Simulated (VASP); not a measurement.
# TeS3 (Pm-3m) in VASP: a series of runs

One crystal, TeS3, is run at these levels: r2SCAN; tasks: single point, relaxation of cell and atoms.

All numbers are computed with VASP 6.6.1; they aren't measurements. Logs are shortened: lines on timing, memory, paths and dates and some standing lists are left out, and cuts for length are marked.

## 1. Starting point

The structure is cubic, space group Pm-3m (No. 221). Conventional cell: a = 4.217 Å, b = 4.217 Å, c = 4.217 Å, α = 90.00°, β = 90.00°, γ = 90.00°. Te (site symmetry m-3m) is surrounded by 12 S at 2.98 Å. S (site symmetry 4/mmm) has 4 Te at 2.98 Å and 8 S at 2.98 Å as nearest neighbours.

The cell was built by a generator and needn't be a form met in nature.

## 2. Single point, r2SCAN

POSCAR reads:

```
TeS3
1.0
    4.2169548138      0.0000000000      0.0000000000
    0.0000000000      4.2169548138      0.0000000000
    0.0000000000      0.0000000000      4.2169548138
Te S
1 3
Direct
    0.0000000000      0.0000000000      0.0000000000
    0.0000000000      0.5000000000      0.5000000000
    0.5000000000      0.0000000000      0.5000000000
    0.5000000000      0.5000000000      0.0000000000
```

INCAR.step1 reads:

```
SYSTEM = TeS3
  PREC = Accurate
  ENCUT = 520
  ISMEAR = 0
  SIGMA = 0.1
  LREAL = .FALSE.
  LASPH = .TRUE.
  NELM = 100
  NBANDS = 20
  GGA = PE
  ALGO = Normal
  EDIFF = 1E-4
  LWAVE = .TRUE.
  LCHARG = .FALSE.
```

INCAR.step2 reads:

```
SYSTEM = TeS3
  PREC = Accurate
  ENCUT = 520
  EDIFF = 1E-6
  ISMEAR = 0
  SIGMA = 0.1
  LREAL = .FALSE.
  LASPH = .TRUE.
  NELM = 100
  ALGO = Normal
  ISIF = 2
  LWAVE = .FALSE.
  LCHARG = .FALSE.
  METAGGA = R2SCAN
  LMIXTAU = .TRUE.
  NBANDS = 20
  ISTART = 1
```

KPOINTS reads:

```
Automatic mesh
0
G
  4 4 4
  0 0 0
```

Potentials or basis: VASP PAW PBE potentials, release 64 (Te, S).

Command:

```console
$ cat potpaw_PBE.64/Te/POTCAR potpaw_PBE.64/S/POTCAR > POTCAR
$ cp INCAR.step1 INCAR
$ mpirun -np 1 vasp_std > vasp.out
$ cp INCAR.step2 INCAR
$ mpirun -np 1 vasp_std > vasp.out
```

OUTCAR:

```text
SYSTEM = TeS3
   PREC = Accurate
   ENCUT = 520
   EDIFF = 1E-6
   ISMEAR = 0
   LREAL = .FALSE.
   LASPH = .TRUE.
   NELM = 100
   ISIF = 2
   METAGGA = R2SCAN
   ISTART = 1

 ion  position               nearest neighbor table
   1  0.000  0.000  0.000-   2 2.98   3 2.98   4 2.98   2 2.98   3 2.98   2 2.98   4 2.98   2 2.98
                             3 2.98   4 2.98   3 2.98   4 2.98
   2  0.000  0.500  0.500-   1 2.98   1 2.98   1 2.98   1 2.98
   3  0.500  0.000  0.500-   1 2.98   1 2.98   1 2.98   1 2.98
   4  0.500  0.500  0.000-   1 2.98   1 2.98   1 2.98   1 2.98

  LATTYP: Found a simple cubic cell.
 ALAT       =     4.2169548138

  Lattice vectors:

 A1 = (   4.2169548138,   0.0000000000,   0.0000000000)
 A2 = (   0.0000000000,   4.2169548138,   0.0000000000)
 A3 = (   0.0000000000,   0.0000000000,   4.2169548138)

Analysis of symmetry for initial positions (statically):
=====================================================================
 Subroutine PRICEL returns:
 Original cell was already a primitive cell.

 Routine SETGRP: Setting up the symmetry group for a
 simple cubic supercell.

 Subroutine GETGRP returns: Found 48 space group operations
 (whereof 48 operations were pure point group operations)
 out of a pool of 48 trial point group operations.

The static configuration has the point symmetry O_h .

Analysis of symmetry for dynamics (positions and initial velocities):
=====================================================================
 Subroutine PRICEL returns:
 Original cell was already a primitive cell.

 Routine SETGRP: Setting up the symmetry group for a
 simple cubic supercell.

 Subroutine GETGRP returns: Found 48 space group operations
 (whereof 48 operations were pure point group operations)
 out of a pool of 48 trial point group operations.

The dynamic configuration has the point symmetry O_h .

 Subroutine INISYM returns: Found 48 space group operations
 (whereof 48 operations are pure point group operations),
 and found     1 'primitive' translations

----------------------------------------------------------------------------------------

                                     Primitive cell

  volume of cell :      74.9889

  direct lattice vectors                    reciprocal lattice vectors
     4.216954814  0.000000000  0.000000000     0.237137945  0.000000000  0.000000000
     0.000000000  4.216954814  0.000000000     0.000000000  0.237137945  0.000000000
     0.000000000  0.000000000  4.216954814     0.000000000  0.000000000  0.237137945

  length of vectors
     4.216954814  4.216954814  4.216954814     0.237137945  0.237137945  0.237137945

  position of ions in fractional coordinates (direct lattice)
     0.000000000  0.000000000  0.000000000
     0.000000000  0.500000000  0.500000000
     0.500000000  0.000000000  0.500000000
     0.500000000  0.500000000  0.000000000

  ion indices of the primitive-cell ions
   primitive index   ion index
                 1           1
                 2           2
                 3           3
                 4           4

----------------------------------------------------------------------------------------

 KPOINTS: Automatic mesh

Automatic generation of k-mesh.
 Grid dimensions read from file:
 generate k-points for:    4    4    4

 Generating k-lattice:

  Cartesian coordinates                     Fractional coordinates (reciprocal lattice)
     0.059284486  0.000000000  0.000000000     0.250000000  0.000000000  0.000000000
     0.000000000  0.059284486  0.000000000     0.000000000  0.250000000  0.000000000
     0.000000000  0.000000000  0.059284486     0.000000000  0.000000000  0.250000000

  Length of vectors
     0.059284486  0.059284486  0.059284486

  Shift w.r.t. Gamma in fractional coordinates (k-lattice)
     0.000000000  0.000000000  0.000000000

 Subroutine IBZKPT returns following result:
 ===========================================

 Found     10 irreducible k-points:

 Following reciprocal coordinates:
            Coordinates               Weight
  0.000000  0.000000  0.000000      1.000000
  0.250000  0.000000  0.000000      6.000000
  0.500000  0.000000  0.000000      3.000000
  0.250000  0.250000  0.000000     12.000000
  0.500000  0.250000  0.000000     12.000000
  0.500000  0.500000  0.000000      3.000000
  0.250000  0.250000  0.250000      8.000000
  0.500000  0.250000  0.250000     12.000000
  0.500000  0.500000  0.250000      6.000000
  0.500000  0.500000  0.500000      1.000000
   k-points           NKPTS =     10   k-points in BZ     NKDIM =     10   number of bands    NBANDS=     20
   number of dos      NEDOS =    301   number of ions     NIONS =      4
   total plane-waves  NPLWV =  32768
   dimension x,y,z NGX =    32 NGY =   32 NGZ =   32
   dimension x,y,z NGXF=    64 NGYF=   64 NGZF=   64
   ions per type =               1   3
   NGX,Y,Z   is equivalent  to a cutoff of  12.62, 12.62, 12.62 a.u.
   NGXF,Y,Z  is equivalent  to a cutoff of  25.23, 25.23, 25.23 a.u.
 SYSTEM =  TeS3
   PREC   = accura    normal or accurate (medium, high low for compatibility)
   ISTART =      1    job   : 0-new  1-cont  2-samecut
   ICHARG =      0    charge: 1-file 2-atom 10-const
   ISPIN  =      1    spin polarized calculation?
   LNONCOLLINEAR =      F non collinear calculations
   LSORBIT =      F    spin-orbit coupling
   LASPH  =      T    aspherical Exc in radial PAW
   ENCUT  =  520.0 eV  38.22 Ry    6.18 a.u.   7.84  7.84  7.84*2*pi/ulx,y,z
   NELM   =    100;   NELMIN=  2; NELMDL=  0     # of ELM steps
   EDIFF  = 0.1E-05   stopping-criterion for ELM
   LREAL  =      F    real-space projection
   EDIFFG = 0.1E-04   stopping-criterion for IOM
   NSW    =      0    number of steps for IOM
   IBRION =     -1    ionic relax: 0-MD 1-quasi-New 2-CG
   NFREE  =      0    steps in history (QN), initial steepest desc. (CG)
   ISIF   =      2    stress and relaxation
   ISYM   =      2    0-nonsym 1-usesym 2-fastsym
   POTIM  = 0.5000    time-step for ionic-motion
   TEBEG  =    0.0;   TEEND  =   0.0 temperature during run
   PSTRESS=    0.0 pullay stress
   NELECT =      24.0000    total number of electrons
   NUPDOWN=      -1.0000    fix difference up-down
   EMIN   =  10.00;   EMAX   =-10.00  energy-range for DOS
   EFERMI =   0.00;   METHOD = LEGACY
   ISMEAR =     0;   SIGMA  =   0.10  broadening in eV -4-tet -1-fermi 0-gaus
   EFERMI_NEDOS =   21; number of points for ismear=-14 and -15
   IALGO  =     38    algorithm
   IMIX   =      4    mixing-type and parameters
     AMIX     =   0.40;   BMIX     =  1.00
     AMIX_MAG =   1.60;   BMIX_MAG =  1.00
  volume/ion in A,a.u.               =      18.75       126.51
  Fermi-wavevector in a.u.,A,eV,Ry     =   1.119815  2.116144 17.061512  1.253986
  Thomas-Fermi vector in A             =   2.256457
   LORBIT       =      0    0 simple, 1 ext, 2 COOP (PROOUT), +10 PAW based schemes
   METAGGA = R2SCAN    functional components
   LHFCALC =     F    Hartree Fock is set to
   AEXX    =    0.0000 exact exchange contribution
   IVDW    =     0    specifies the selected vdW correction
   LEPSILON=     F    determine dielectric tensor
   LRPA    =     F    only Hartree local field effects (RPA)
 non-spin polarized calculation
 Gauss-broadening in eV      SIGMA  =   0.10
  energy-cutoff  :      520.00
  volume of cell :       74.99
 maximum number of plane-waves:      2040
 NGX is ok and might be reduce to    32
   NGX = 15   NGY = 15   NGZ = 15

 number of electron      24.0000011 magnetization

 Free energy of the ion-electron system (eV)
  ---------------------------------------------------
  ext. energy  EPLUGINS =         0.00000000
  ---------------------------------------------------
  free energy    TOTEN  =       -45.16858243 eV

  energy without entropy =      -45.13585185  energy(sigma->0) =      -45.15221714

 E-fermi :   7.3931     XC(G=0): -11.3818

 val. band max:        7.3743223953   @ k =   0.5000   0.2500   0.0000
 cond. band min:       7.4811109333   @ k =   0.2500   0.2500   0.0000
 fundamental gap:      0.1067885380
 Fermi energy:         7.3930521880

 k-point     1 :       0.0000    0.0000    0.0000
  band No.  band energies     occupation
      1      -8.9901      2.00000
      2      -4.1552      2.00000
      3      -4.1552      2.00000
      4      -2.3523      2.00000
      5       1.2896      2.00000
      6       1.2896      2.00000
[... 12 lines left out ...]
     19      13.6650      0.00000
     20      13.6650      0.00000

 k-point     2 :       0.2500    0.0000    0.0000
  band No.  band energies     occupation
      1      -8.5239      2.00000
      2      -5.2443      2.00000
      3      -4.0860      2.00000
      4      -2.7375      2.00000
      5       1.7769      2.00000
      6       1.7769      2.00000
[... 12 lines left out ...]
     19      14.4228      0.00000
     20      15.8716      0.00000

 k-point     3 :       0.5000    0.0000    0.0000
  band No.  band energies     occupation
      1      -7.2004      2.00000
      2      -7.1528      2.00000
      3      -4.0138      2.00000
      4      -2.7551      2.00000
      5       3.0723      2.00000
      6       3.0723      2.00000
[... 12 lines left out ...]
     19      16.5822      0.00000
     20      16.9146      0.00000

 k-point     4 :       0.2500    0.2500    0.0000
  band No.  band energies     occupation
      1      -8.0701      2.00000
      2      -5.1674      2.00000
      3      -4.7636      2.00000
      4      -3.3017      2.00000
      5       2.2616      2.00000
      6       2.7947      2.00000
[... 12 lines left out ...]
     19      16.1479      0.00000
     20      16.1744      0.00000

 k-point     5 :       0.5000    0.2500    0.0000
  band No.  band energies     occupation
      1      -6.8218      2.00000
      2      -6.7280      2.00000
      3      -4.5762      2.00000
      4      -3.6395      2.00000
      5       2.7093      2.00000
      6       2.8030      2.00000
[... 12 lines left out ...]
     19      17.4309      0.00000
     20      17.7007      0.00000

 k-point     6 :       0.5000    0.5000    0.0000
  band No.  band energies     occupation
      1      -5.8657      2.00000
      2      -5.8657      2.00000
      3      -5.7251      2.00000
      4      -4.9190      2.00000
      5       3.1319      2.00000
      6       3.1319      2.00000
[... 12 lines left out ...]
     19      17.1756      0.00000
     20      17.2688      0.00000

 k-point     7 :       0.2500    0.2500    0.2500
  band No.  band energies     occupation
      1      -7.6336      2.00000
      2      -5.0059      2.00000
      3      -5.0059      2.00000
      4      -3.8551      2.00000
      5       1.8661      2.00000
      6       1.8661      2.00000
[... 12 lines left out ...]
     19      15.5042      0.00000
     20      17.8263      0.00000

 k-point     8 :       0.5000    0.2500    0.2500
  band No.  band energies     occupation
      1      -6.4814      2.00000
      2      -6.3459      2.00000
      3      -4.8241      2.00000
      4      -3.9206      2.00000
      5       1.1079      2.00000
      6       1.4487      2.00000
[... 12 lines left out ...]
     19      17.0309      0.00000
     20      17.3471      0.00000

 k-point     9 :       0.5000    0.5000    0.2500
  band No.  band energies     occupation
      1      -5.6646      2.00000
      2      -5.6646      2.00000
      3      -5.5851      2.00000
      4      -4.6060      2.00000
      5       1.2201      2.00000
      6       1.2201      2.00000
[... 12 lines left out ...]
     19      17.4171      0.00000
     20      17.7876      0.00000

 k-point    10 :       0.5000    0.5000    0.5000
  band No.  band energies     occupation
      1      -5.4298      2.00000
      2      -5.4298      2.00000
      3      -5.4298      2.00000
      4      -4.1943      2.00000
      5       0.1664      2.00000
      6       0.1664      2.00000
[... 12 lines left out ...]
     19      16.5690      0.00000
     20      18.6846      0.00000

------------------------ aborting loop because EDIFF is reached ----------------------------------------

  FORCE on cell =-STRESS in cart. coord.  units (eV):
  Direction    XX          YY          ZZ          XY          YZ          ZX
  --------------------------------------------------------------------------------------
  -------------------------------------------------------------------------------------
  Total       -0.1286003     -0.1286003     -0.1286003     -0.0000000      0.0000000      0.0000000
  in kB       -2.7476139     -2.7476139     -2.7476139     -0.0000000      0.0000000      0.0000000
  external PRESSURE =      -2.7476139 kB  Pullay stress =       0.0000000 kB

 VOLUME and BASIS-vectors are now :
 -----------------------------------------------------------------------------
  energy-cutoff  :      520.00
  volume of cell :       74.99
      direct lattice vectors                 reciprocal lattice vectors
     4.216954814  0.000000000  0.000000000     0.237137945  0.000000000  0.000000000
     0.000000000  4.216954814  0.000000000     0.000000000  0.237137945  0.000000000
     0.000000000  0.000000000  4.216954814     0.000000000  0.000000000  0.237137945

 POSITION                                       TOTAL-FORCE (eV/Angst)
 -----------------------------------------------------------------------------------
      0.00000      0.00000      0.00000         0.000000      0.000000      0.000000
      0.00000      2.10848      2.10848         0.000000      0.000000      0.000000
      2.10848      0.00000      2.10848         0.000000      0.000000      0.000000
      2.10848      2.10848      0.00000         0.000000      0.000000      0.000000
 -----------------------------------------------------------------------------------
    total drift:                                0.000000     -0.000000     -0.000000

  FREE ENERGIE OF THE ION-ELECTRON SYSTEM (eV)
  ---------------------------------------------------
  free  energy   TOTEN  =       -45.1685824253 eV

  energy  without entropy=      -45.1358518499  energy(sigma->0) =      -45.15221714
```

Wall time 17 s (1 thread of Intel Xeon 6975P-C (Granite Rapids), shared host); peak memory 0.18 GiB.

What came out:

| Quantity | Value |
| --- | --- |
| Free energy | -45.1686 eV |
| Pressure | -0.3 GPa |
| Band gap on the k mesh | none (metal or under the smearing width) |

Caveat: the k mesh is coarse (spacing up to 0.37 Å⁻¹), so the values aren't converged; the PAW data sets were made with another functional, which shifts forces and pressure a little.

[end of part 1 of 2]
